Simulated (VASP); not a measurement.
# RbTlF2 (alpha-NaFeO2 type (invented)) (C2/m) in VASP: relaxation of the atoms with PBE

Aim: the relaxation of the atoms of RbTlF2 (alpha-NaFeO2 type (invented)) with PBE.

All numbers are computed with VASP 6.6.1; they aren't measurements. Logs are shortened: lines on timing, memory, paths and dates and some standing lists are left out, and cuts for length are marked.

### Step 1. The cell of the first run

Symmetry: C2/m, No. 12, monoclinic system. Conventional cell: a = 6.989 Å, b = 4.015 Å, c = 7.021 Å, α = 90.00°, β = 109.38°, γ = 90.00°. Rb (site symmetry 2/m) has 6 F at 2.85 to 2.86 Å within 3.8 Å. Within 3.8 Å of Tl (site symmetry 2/m) lie 6 F at 2.85 to 2.86 Å. F (site symmetry m) has 3 Rb at 2.85 to 2.86 Å and 3 Tl at 2.85 to 2.86 Å within 3.8 Å.

### Step 2. Relaxation of the atoms, PBE (strain xx of -0.005)

INCAR reads:

```
PREC = Accurate
ENCUT = 520
EDIFF = 1E-6
ISMEAR = 0
SIGMA = 0.01
LREAL = F
LASPH = T
NELM = 60
ALGO = Normal
ISIF = 2
LWAVE = F
LCHARG = F
GGA = PE
IBRION = 2
NSW = 50
EDIFFG = -0.002
```

KPOINTS reads:

```
Automatic mesh
0
Gamma
  6 6 6
```

POSCAR reads:

```
RbTlF2
1.0
    2.0073868784      1.1647893011      6.6236573441
   -2.0073868784      1.1647893011      6.6236573441
    0.0000000000     -2.3295786022      6.6236573441
Rb Tl F
1 1 2
Direct
    1.0000000000      0.0000000000      0.0000000000
    0.5000000000      0.5000000000      0.5000000000
    0.2500923745      0.2500923745      0.2500923745
    0.7499076255      0.7499076255      0.7499076255
```

Potentials or basis: VASP PAW PBE potentials, release 64 (Rb_sv, Tl_d, F).

Launch:

```
$ cat potpaw_PBE.64/Rb_sv/POTCAR potpaw_PBE.64/Tl_d/POTCAR potpaw_PBE.64/F/POTCAR > POTCAR
$ mpirun -np 1 vasp_std > vasp.out
```

OUTCAR:

```text
PREC = Accurate
   ENCUT = 520
   EDIFF = 1E-6
   ISMEAR = 0
   LREAL = F
   LASPH = T
   NELM = 60
   ISIF = 2
   GGA = PE
   IBRION = 2
   NSW = 50
   EDIFFG = -0.002

 ion  position               nearest neighbor table
   1  0.000  0.000  0.000-   4 2.85   4 2.85   3 2.85   3 2.85   4 2.86   3 2.86   2 4.04   2 4.04
                             2 4.04   2 4.04   2 4.05   2 4.05
   2  0.500  0.500  0.500-   3 2.85   3 2.85   4 2.85   4 2.85   3 2.86   4 2.86   1 4.04   1 4.04
                             1 4.04   1 4.04   1 4.05   1 4.05
   3  0.250  0.250  0.250-   1 2.85   1 2.85   2 2.85   2 2.85   1 2.86   2 2.86
   4  0.750  0.750  0.750-   1 2.85   1 2.85   2 2.85   2 2.85   1 2.86   2 2.86

  LATTYP: Found a base centered monoclinic cell.
 ALAT       =     6.9887358066
 B/A-ratio  =     0.5744635179
 C/A-ratio  =     1.0046709315
 COS(beta)  =    -0.3317835949

  Lattice vectors:

 A1 = (   2.0073868784,   3.4943679033,   0.0000000000)
 A2 = (  -2.0073868784,   3.4943679033,   0.0000000000)
 A3 = (   0.0000000000,  -2.3295786022,   6.6236573441)

Analysis of symmetry for initial positions (statically):
=====================================================================
 Subroutine PRICEL returns:
 Original cell was already a primitive cell.

 Routine SETGRP: Setting up the symmetry group for a
 base centered monoclinic supercell.

 Subroutine GETGRP returns: Found  4 space group operations
 (whereof  4 operations were pure point group operations)
 out of a pool of  4 trial point group operations.

The static configuration has the point symmetry C_2h.

Analysis of symmetry for dynamics (positions and initial velocities):
=====================================================================
 Subroutine PRICEL returns:
 Original cell was already a primitive cell.

 Routine SETGRP: Setting up the symmetry group for a
 base centered monoclinic supercell.

 Subroutine GETGRP returns: Found  4 space group operations
 (whereof  4 operations were pure point group operations)
 out of a pool of  4 trial point group operations.

The dynamic configuration has the point symmetry C_2h.

 Subroutine INISYM returns: Found  4 space group operations
 (whereof  4 operations are pure point group operations),
 and found     1 'primitive' translations

----------------------------------------------------------------------------------------

                                     Primitive cell

  volume of cell :      92.9239

  direct lattice vectors                    reciprocal lattice vectors
     2.007386878  1.164789301  6.623657344     0.249080038  0.143087395  0.050324664
    -2.007386878  1.164789301  6.623657344    -0.249080038  0.143087395  0.050324664
     0.000000000 -2.329578602  6.623657344     0.000000000 -0.286174790  0.050324664

  length of vectors
     7.018487929  7.018487929  7.021379713     0.291628942  0.291628942  0.290565969

  position of ions in fractional coordinates (direct lattice)
     0.000000000  0.000000000  0.000000000
     0.500000000  0.500000000  0.500000000
     0.250092374  0.250092374  0.250092374
     0.749907626  0.749907626  0.749907626

  ion indices of the primitive-cell ions
   primitive index   ion index
                 1           1
                 2           2
                 3           3
                 4           4

----------------------------------------------------------------------------------------

 KPOINTS: Automatic mesh

Automatic generation of k-mesh.
 Grid dimensions read from file:
 generate k-points for:    6    6    6

 Generating k-lattice:

  Cartesian coordinates                     Fractional coordinates (reciprocal lattice)
     0.041513340  0.023847899  0.008387444     0.166666667 -0.000000000 -0.000000000
    -0.041513340  0.023847899  0.008387444    -0.000000000  0.166666667 -0.000000000
     0.000000000 -0.047695798  0.008387444    -0.000000000 -0.000000000  0.166666667

  Length of vectors
     0.048604824  0.048604824  0.048427661

  Shift w.r.t. Gamma in fractional coordinates (k-lattice)
     0.000000000  0.000000000  0.000000000

 Subroutine IBZKPT returns following result:
 ===========================================

 Found     68 irreducible k-points:

 Following reciprocal coordinates:
            Coordinates               Weight
  0.000000  0.000000  0.000000      1.000000
  0.166667  0.000000  0.000000      4.000000
  0.333333 -0.000000  0.000000      4.000000
  0.500000 -0.000000 -0.000000      2.000000
  0.166667  0.166667 -0.000000      2.000000
  0.333333  0.166667 -0.000000      4.000000
[... 16 lines left out ...]
 -0.333333  0.166667  0.166667      4.000000
 -0.166667  0.166667  0.166667      4.000000
 [... further k-points ...]
   k-points           NKPTS =     68   k-points in BZ     NKDIM =     68   number of bands    NBANDS=     22
   number of dos      NEDOS =    301   number of ions     NIONS =      4
   total plane-waves  NPLWV = 157464
   dimension x,y,z NGX =    54 NGY =   54 NGZ =   54
   dimension x,y,z NGXF=   108 NGYF=  108 NGZF=  108
   ions per type =               1   1   2
   NGX,Y,Z   is equivalent  to a cutoff of  12.79, 12.79, 12.79 a.u.
   NGXF,Y,Z  is equivalent  to a cutoff of  25.58, 25.58, 25.57 a.u.
 SYSTEM =  unknown system
   PREC   = accura    normal or accurate (medium, high low for compatibility)
   ISTART =      0    job   : 0-new  1-cont  2-samecut
   ICHARG =      2    charge: 1-file 2-atom 10-const
   ISPIN  =      1    spin polarized calculation?
   LNONCOLLINEAR =      F non collinear calculations
   LSORBIT =      F    spin-orbit coupling
   LASPH  =      T    aspherical Exc in radial PAW
   ENCUT  =  520.0 eV  38.22 Ry    6.18 a.u.  13.05 13.05 13.06*2*pi/ulx,y,z
   NELM   =     60;   NELMIN=  2; NELMDL= -5     # of ELM steps
   EDIFF  = 0.1E-05   stopping-criterion for ELM
   LREAL  =      F    real-space projection
   EDIFFG = -.2E-02   stopping-criterion for IOM
   NSW    =     50    number of steps for IOM
   IBRION =      2    ionic relax: 0-MD 1-quasi-New 2-CG
   NFREE  =      1    steps in history (QN), initial steepest desc. (CG)
   ISIF   =      2    stress and relaxation
   ISYM   =      2    0-nonsym 1-usesym 2-fastsym
   POTIM  = 0.5000    time-step for ionic-motion
   TEBEG  =    0.0;   TEEND  =   0.0 temperature during run
   PSTRESS=    0.0 pullay stress
   NELECT =      36.0000    total number of electrons
   NUPDOWN=      -1.0000    fix difference up-down
   EMIN   =  10.00;   EMAX   =-10.00  energy-range for DOS
   EFERMI =   0.00;   METHOD = LEGACY
   ISMEAR =     0;   SIGMA  =   0.01  broadening in eV -4-tet -1-fermi 0-gaus
   EFERMI_NEDOS =   21; number of points for ismear=-14 and -15
   IALGO  =     38    algorithm
   IMIX   =      4    mixing-type and parameters
     AMIX     =   0.40;   BMIX     =  1.00
     AMIX_MAG =   1.60;   BMIX_MAG =  1.00
  volume/ion in A,a.u.               =      23.23       156.77
  Fermi-wavevector in a.u.,A,eV,Ry     =   1.193438  2.255271 19.378695  1.424294
  Thomas-Fermi vector in A             =   2.329452
   LORBIT       =      0    0 simple, 1 ext, 2 COOP (PROOUT), +10 PAW based schemes
   GGA     = PE    functional components
   LHFCALC =     F    Hartree Fock is set to
   AEXX    =    0.0000 exact exchange contribution
   IVDW    =     0    specifies the selected vdW correction
   LEPSILON=     F    determine dielectric tensor
   LRPA    =     F    only Hartree local field effects (RPA)
 conjugate gradient relaxation of ions
 non-spin polarized calculation
 Gauss-broadening in eV      SIGMA  =   0.01
  energy-cutoff  :      520.00
  volume of cell :       92.92
 maximum number of plane-waves:      2526
 NGX is ok and might be reduce to    54
   NGX = 27   NGY = 27   NGZ = 27

--------------------------------------- Ionic step        1  -------------------------------------------

 number of electron      35.9999991 magnetization

 Free energy of the ion-electron system (eV)
  ---------------------------------------------------
  ext. energy  EPLUGINS =         0.00000000
  ---------------------------------------------------
  free energy    TOTEN  =       -15.54017747 eV

  energy without entropy =      -15.54017747  energy(sigma->0) =      -15.54017747

------------------------ aborting loop because EDIFF is reached ----------------------------------------

  FORCE on cell =-STRESS in cart. coord.  units (eV):
  Direction    XX          YY          ZZ          XY          YZ          ZX
  --------------------------------------------------------------------------------------
  -------------------------------------------------------------------------------------
  Total        0.0579514     -0.0107414      0.0007950      0.0000000      0.0102251      0.0000000
  in kB        0.9991867     -0.1852019      0.0137077      0.0000000      0.1762989      0.0000000
  external PRESSURE =       0.2758975 kB  Pullay stress =       0.0000000 kB

 VOLUME and BASIS-vectors are now :
 -----------------------------------------------------------------------------
  energy-cutoff  :      520.00
  volume of cell :       92.92
      direct lattice vectors                 reciprocal lattice vectors
     2.007386878  1.164789301  6.623657344     0.249080038  0.143087395  0.050324664
    -2.007386878  1.164789301  6.623657344    -0.249080038  0.143087395  0.050324664
     0.000000000 -2.329578602  6.623657344     0.000000000 -0.286174790  0.050324664
[... 153 lines left out ...]
 POSITION                                       TOTAL-FORCE (eV/Angst)
 -----------------------------------------------------------------------------------
      0.00000     -0.00000      0.00000         0.000000      0.000000      0.000000
      0.00000      0.00000      9.93549        -0.000000     -0.000000     -0.000000
      0.00000     -0.00066      4.96766         0.000000     -0.000896      0.002188
      0.00000      0.00066     14.90331         0.000000      0.000896     -0.002188
 -----------------------------------------------------------------------------------
    total drift:                               -0.000000      0.000000     -0.000000

  FREE ENERGIE OF THE ION-ELECTRON SYSTEM (eV)
  ---------------------------------------------------
  free  energy   TOTEN  =       -15.5401885623 eV

  energy  without entropy=      -15.5401885623  energy(sigma->0) =      -15.54018856

--------------------------------------- Ionic step        6  -------------------------------------------

 number of electron      35.9999990 magnetization

 Free energy of the ion-electron system (eV)
  ---------------------------------------------------
  ext. energy  EPLUGINS =         0.00000000
  ---------------------------------------------------
  free energy    TOTEN  =       -15.54018823 eV

  energy without entropy =      -15.54018823  energy(sigma->0) =      -15.54018823

 E-fermi :  -0.1203     XC(G=0):  -8.4944

 val. band max:       -0.1741339981   @ k =  -0.3333   0.3333   0.0000
 cond. band min:       3.3954643886   @ k =   0.5000   0.5000   0.5000
 fundamental gap:      3.5695983867
 Fermi energy:        -0.1202946174

 k-point     1 :       0.0000    0.0000    0.0000
  band No.  band energies     occupation
      1     -24.3889      2.00000
      2     -20.0791      2.00000
      3     -20.0578      2.00000
      4      -9.0745      2.00000
      5      -9.0360      2.00000
      6      -9.0325      2.00000
[... 14 lines left out ...]
     21       8.5585      0.00000
     22       8.6034      0.00000
[... 552 lines left out ...]
  band No.  band energies     occupation
      1     -24.3343      2.00000
      2     -20.0774      2.00000
      3     -20.0599      2.00000
      4      -9.0908      2.00000
      5      -9.0147      2.00000
      6      -8.9872      2.00000
[... 14 lines left out ...]
     21       7.3556      0.00000
     22       7.6557      0.00000

 [... further k-points ...]

------------------------ aborting loop because EDIFF is reached ----------------------------------------

  FORCE on cell =-STRESS in cart. coord.  units (eV):
  Direction    XX          YY          ZZ          XY          YZ          ZX
  --------------------------------------------------------------------------------------
  -------------------------------------------------------------------------------------
  Total        0.0647792     -0.0033330      0.0048146      0.0000000      0.0098416      0.0000000
  in kB        1.1169103     -0.0574670      0.0830121      0.0000000      0.1696875      0.0000000
  external PRESSURE =       0.3808185 kB  Pullay stress =       0.0000000 kB

 VOLUME and BASIS-vectors are now :
 -----------------------------------------------------------------------------
  energy-cutoff  :      520.00
  volume of cell :       92.92
      direct lattice vectors                 reciprocal lattice vectors
     2.007386878  1.164789301  6.623657344     0.249080038  0.143087395  0.050324664
    -2.007386878  1.164789301  6.623657344    -0.249080038  0.143087395  0.050324664
     0.000000000 -2.329578602  6.623657344     0.000000000 -0.286174790  0.050324664

 POSITION                                       TOTAL-FORCE (eV/Angst)
 -----------------------------------------------------------------------------------
      0.00000     -0.00000      0.00000         0.000000     -0.000000      0.000000
      0.00000      0.00000      9.93549        -0.000000      0.000000      0.000000
      0.00000     -0.00051      4.96810         0.000000     -0.001100      0.000479
      0.00000      0.00051     14.90287         0.000000      0.001100     -0.000479
 -----------------------------------------------------------------------------------
    total drift:                               -0.000000     -0.000000      0.000000

  FREE ENERGIE OF THE ION-ELECTRON SYSTEM (eV)
  ---------------------------------------------------
  free  energy   TOTEN  =       -15.5401882275 eV

  energy  without entropy=      -15.5401882275  energy(sigma->0) =      -15.54018823

 reached required accuracy - stopping structural energy minimisation
```

It took 21 min on 1 thread of Intel Xeon 8259CL, shared host; peak memory 0.51 GiB.

What came out:

* Free energy: -15.5402 eV
* Energy gained by relaxing: 0.0 meV/atom
* Ionic steps: 6
* Pressure after relaxing: 0.0 GPa
* Band gap on the k mesh: 3.57 eV (least direct gap 3.87 eV)

Final structure:
```
CELL_PARAMETERS angstrom
2.00739 1.16479 6.62366
-2.00739 1.16479 6.62366
0.00000 -2.32958 6.62366
ATOMIC_POSITIONS crystal
Rb 0.00000 0.00000 0.00000
Tl 0.50000 0.50000 0.50000
F 0.24995 0.24995 0.25016
F 0.75005 0.75005 0.74984
```

Levels at points of the mesh, in eV from the valence-band top:
| k point | band 14 | band 15 | band 16 | band 17 | band 18 | band 19 | band 20 | band 21 | band 22 |
| --- | --- | --- | --- | --- | --- | --- | --- | --- | --- |
| (0.00, 0.00, 0.00) | -1.43 | -1.41 | -1.38 | -1.38 | -0.89 | 4.70 | 6.47 | 8.73 | 8.78 |
| (0.50, 0.00, 0.00) | -1.81 | -1.70 | -1.25 | -1.25 | -0.02 | 3.85 | 5.60 | 7.57 | 8.20 |
| (0.50, 0.50, 0.00) | -1.55 | -1.50 | -1.45 | -1.43 | -0.17 | 4.07 | 6.20 | 7.10 | 7.67 |
| (0.00, 0.00, 0.50) | -1.81 | -1.69 | -1.25 | -1.25 | -0.02 | 3.85 | 5.59 | 7.63 | 8.18 |
| (0.50, 0.00, 0.50) | -1.55 | -1.51 | -1.45 | -1.44 | -0.16 | 4.07 | 6.21 | 7.10 | 7.62 |
| (0.50, 0.50, 0.50) | -1.54 | -1.53 | -1.28 | -1.27 | -0.40 | 3.57 | 7.25 | 8.33 | 8.37 |

Caveat: the cell differs from its parent crystal (strain xx of -0.005); spin-orbit coupling is left out, which moves the levels of the heavy elements. A k mesh can miss the band edges.
